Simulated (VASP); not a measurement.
Computed with PBE GGA, VASP's PBE PAW potentials (set 64) (plane waves; VASP).

The input files of a VASP run:

**KPOINTS**
```
k-points along high-symmetry lines
15
Line-mode
Reciprocal
  0.000000   0.000000   0.000000 ! GAMMA
  0.000000   0.500000   0.000000 ! X

  0.000000   0.500000   0.000000 ! X
  0.500000   0.500000   0.000000 ! M

  0.500000   0.500000   0.000000 ! M
  0.000000   0.000000   0.000000 ! GAMMA

  0.000000   0.000000   0.000000 ! GAMMA
  0.500000   0.500000   0.500000 ! R

  0.500000   0.500000   0.500000 ! R
  0.000000   0.500000   0.000000 ! X

  0.500000   0.500000   0.500000 ! R
  0.500000   0.500000   0.000000 ! M
```

**POSCAR**
```
CoGa
5.7648980
  0.5000000242   0.0000000000   0.0000000000
  0.0000000000   0.5000000242   0.0000000000
  0.0000000000   0.0000000000   0.5000000242
Ga Co
1 1
direct
  0.5000000000   0.5000000000   0.5000000000
  0.0000000000   0.0000000000   0.0000000000
```

**INCAR**
```
ISMEAR=0
SYSTEM=CoGa
LCHARG=.FALSE.
ICHARG=11
LASPH=.TRUE.
LREAL=.FALSE.   ! projection in real space or not
GGA=PE   ! PBE
PREC=Accurate
ENCUT=520
ALGO=Normal
NELM=100
SIGMA=0.05   ! width (eV)
LWAVE=.FALSE.
EDIFF=1E-7
LORBIT=11   ! lm-projected
LMAXMIX=4
```

POTCAR, in this order: Ga_d Co (PBE.64 set). Program: vasp_std. Read from the step before: CHGCAR.

Output of the run:

**OSZICAR**
```
       N       E                     dE             d eps       ncg     rms          rms(c)
DAV:   1     0.991992783554E+02    0.99199E+02   -0.11041E+04  2844   0.266E+03
DAV:   2    -0.448213024940E+01   -0.10368E+03   -0.10098E+03  2742   0.352E+02
DAV:   3    -0.932544656268E+01   -0.48433E+01   -0.47984E+01  3365   0.807E+01
DAV:   4    -0.939431493066E+01   -0.68868E-01   -0.68851E-01  3659   0.881E+00
DAV:   5    -0.939589835694E+01   -0.15834E-02   -0.15834E-02  3521   0.112E+00
DAV:   6    -0.939598885399E+01   -0.90497E-04   -0.90496E-04  3897   0.185E-01
DAV:   7    -0.939598951449E+01   -0.66051E-06   -0.66153E-06  3555   0.182E-02
DAV:   8    -0.939598952782E+01   -0.13329E-07   -0.12990E-07  2823   0.230E-03
   1 F= -.93959895E+01 E0= -.93944315E+01  d E =-.311611E-02
```

**OUTCAR**
```
 val. band max:        9.7753593037   @ k =   0.2500   0.5000   0.0000

 cond. band min:       9.7968258820   @ k =   0.2143   0.5000   0.0000



 k-point     1 :       0.0000    0.0000    0.0000
  band No.  band energies     occupation
      1      -5.4417      2.00000
      2      -5.4417      2.00000
      3      -5.0996      2.00000
      4      -5.0996      2.00000
      5      -5.0996      2.00000
      6      -2.3133      2.00000
      7       7.1974      2.00000
      8       7.1974      2.00000
      9       8.9952      2.00000
     10       8.9952      2.00000
     11       8.9952      2.00000
     12      14.9179      0.00000
     13      14.9179      0.00000
     14      14.9179      0.00000
     15      20.7434      0.00000

 k-point     2 :       0.0000    0.0357    0.0000
  band No.  band energies     occupation
      1      -5.4410      2.00000
      2      -5.4383      2.00000
      3      -5.1009      2.00000
      4      -5.1009      2.00000
      5      -5.0994      2.00000
      6      -2.2893      2.00000
      7       7.1937      2.00000
      8       7.2001      2.00000
      9       8.9786      2.00000
     10       8.9786      2.00000
     11       8.9953      2.00000
     12      14.7091      0.00000
     13      14.9609      0.00000
     14      14.9609      0.00000
     15      20.7481      0.00000

 k-point     3 :       0.0000    0.0714    0.0000
  band No.  band energies     occupation
      1      -5.4391      2.00000
      2      -5.4283      2.00000
      3      -5.1045      2.00000
      4      -5.1045      2.00000
      5      -5.0985      2.00000
      6      -2.2172      2.00000
      7       7.1805      2.00000
      8       7.2082      2.00000
      9       8.9306      2.00000
     10       8.9306      2.00000
     11       8.9956      2.00000
     12      14.1696      0.00000
     13      15.0882      0.00000
     14      15.0882      0.00000
     15      20.7615      0.00000

...
```

CoGa is a metal in this run. The "val. band max" and "cond. band min" lines give only the nearest sampled levels below and above the Fermi level, so the small difference between them is not a band gap.

The density is held fixed in this step, so its total energy and stress have no physical meaning.

The compound is CoGa in the CsCl type structure. It was relaxed first. The run is not spin-polarised, so no magnetic state was tried.
